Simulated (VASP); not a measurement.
These are rev-vdW-DF2, VASP's PBE PAW potentials (set 64) (plane waves; VASP 6.6.1) values and carry that method's errors.

A VASP calculation is set up with these files.

**POSCAR**
```
ZrN
3.2385490
  0.0000000000   0.7071067938   0.7071067938
  0.7071067938   0.0000000000   0.7071067938
  0.7071067938   0.7071067938   0.0000000000
Zr N
1 1
Cart
  0.0000000000   0.0000000000   0.0000000000
  0.7071067938   0.7071067938   0.7071067938
```

**KPOINTS**
```
Automatic mesh
0
Gamma
 14 14 14
0 0 0
```

INCAR:
```
GGA = MK
ENCUT = 520
ZAB_VDW = -1.8867
PARAM1 = 0.1234568
SIGMA = 0.1   ! width (eV)
PARAM2 = 0.7114
LREAL = F   ! projection in real space or not
LUSE_VDW = T
ALGO = Normal   ! blocked Davidson
EDIFF = 1E-7   ! SCF stop (eV)
LASPH = T   ! aspherical one-centre terms
NELM = 100   ! most electronic steps
LCHARG = F
ISMEAR = 1
LWAVE = F
ISIF = 2   ! forces and stress, cell fixed
AGGAC = 0.0
LMAXMIX = 4   ! l cut-off of mixed one-centre charges
SYSTEM = ZrN
PREC = Accurate
```

POTCAR, in this order: Zr_sv N (PBE.64 set). Program: vasp_std.

Output of the run:

OSZICAR:
```
       N       E                     dE             d eps       ncg     rms          rms(c)
DAV:   1     0.132293756236E+03    0.13229E+03   -0.95237E+03  2504   0.141E+03
DAV:   2    -0.138355155402E+02   -0.14613E+03   -0.13843E+03  2972   0.368E+02
DAV:   3    -0.204885632328E+02   -0.66530E+01   -0.65813E+01  3400   0.755E+01
DAV:   4    -0.207507623174E+02   -0.26220E+00   -0.26188E+00  3464   0.137E+01
DAV:   5    -0.207555175946E+02   -0.47553E-02   -0.47547E-02  3288   0.170E+00    0.224E+01
DAV:   6    -0.173156330554E+02    0.34399E+01   -0.18069E+01  3084   0.339E+01    0.942E+00
DAV:   7    -0.172489320405E+02    0.66701E-01   -0.12682E+00  3276   0.886E+00    0.651E+00
DAV:   8    -0.172333604591E+02    0.15572E-01   -0.22727E-01  2924   0.428E+00    0.109E+00
DAV:   9    -0.172259777509E+02    0.73827E-02   -0.61145E-02  3224   0.160E+00    0.435E-01
DAV:  10    -0.172256752658E+02    0.30249E-03   -0.44493E-03  2884   0.754E-01    0.224E-01
DAV:  11    -0.172256584450E+02    0.16821E-04   -0.29996E-04  2836   0.208E-01    0.359E-02
DAV:  12    -0.172256555999E+02    0.28451E-05   -0.72706E-06  3476   0.275E-02    0.665E-03
DAV:  13    -0.172256556410E+02   -0.41063E-07   -0.54371E-07  2916   0.790E-03
   1 F= -.17225656E+02 E0= -.17225311E+02  d E =-.103414E-02
```

OUTCAR:
```
------------------------ aborting loop because EDIFF is reached ----------------------------------------
  FORCE on cell =-STRESS in cart. coord.  units (eV):
  Direction    XX          YY          ZZ          XY          YZ          ZX
  --------------------------------------------------------------------------------------
  Total       -0.0011303     -0.0011303     -0.0011303     -0.0000000      0.0000000     -0.0000000
  in kB       -0.0754007     -0.0754007     -0.0754007     -0.0000000      0.0000000     -0.0000000
  external PRESSURE =      -0.0754007 kB  Pullay stress =       0.0000000 kB
  volume of cell :       24.02
      direct lattice vectors                 reciprocal lattice vectors
     0.000000000  2.290000000  2.290000000    -0.218340611  0.218340611  0.218340611
     2.290000000  0.000000000  2.290000000     0.218340611 -0.218340611  0.218340611
     2.290000000  2.290000000  0.000000000     0.218340611  0.218340611 -0.218340611
  FREE ENERGIE OF THE ION-ELECTRON SYSTEM (eV)
  ---------------------------------------------------
  free  energy   TOTEN  =       -17.2256556410 eV

  energy  without entropy=      -17.2246214997  energy(sigma->0) =      -17.22531093
```
(Selected blocks of OUTCAR.)

**OUTCAR**
```
 val. band max:       11.9333897780   @ k =   0.5000   0.2143   0.0000

 cond. band min:      11.9390061432   @ k =   0.0714   0.0714   0.0000


 Fermi energy:        11.9357700722

 k-point     1 :       0.0000    0.0000    0.0000
  band No.  band energies     occupation
      1     -37.6468      2.00000
      2     -15.2803      2.00000
      3     -15.2803      2.00000
      4     -15.2803      2.00000
      5      -4.2884      2.00000
      6       9.2636      2.00000
      7       9.2636      2.00000
      8       9.2636      2.00000
      9      11.5066      2.00000
     10      11.5066      2.00000
     11      11.5066      2.00000
     12      13.5213     -0.00000

 k-point     2 :       0.0714    0.0000    0.0000
  band No.  band energies     occupation
      1     -37.6398      2.00000
      2     -15.3450      2.00000
      3     -15.2850      2.00000
      4     -15.2850      2.00000
      5      -4.1836      2.00000
      6       8.8248      2.00000
      7       8.9634      2.00000
      8       8.9634      2.00000
      9      11.6636      2.00081
     10      11.6636      2.00081
     11      11.6640      2.00083
     12      13.9014     -0.00000

 k-point     3 :       0.1429    0.0000    0.0000
  band No.  band energies     occupation
      1     -37.6202      2.00000
      2     -15.5219      2.00000
      3     -15.2984      2.00000
      4     -15.2984      2.00000
      5      -3.8909      2.00000
      6       7.8770      2.00000
      7       8.3206      2.00000
      8       8.3206      2.00000
      9      11.9511      0.74407
     10      12.0616     -0.07058
     11      12.0616     -0.07058
     12      14.8380      0.00000

 k-point     4 :       0.2143    0.0000    0.0000
  band No.  band energies     occupation
      1     -37.5917      2.00000
      2     -15.7665      2.00000
      3     -15.3176      2.00000
      4     -15.3176      2.00000
      5      -3.4657      2.00000
      6       6.8167      2.00000
...
```

The compound is ZrN in the rock salt structure. The cell was not relaxed at this level. The electron count is odd and the run is not spin-polarised, which forces a metal.
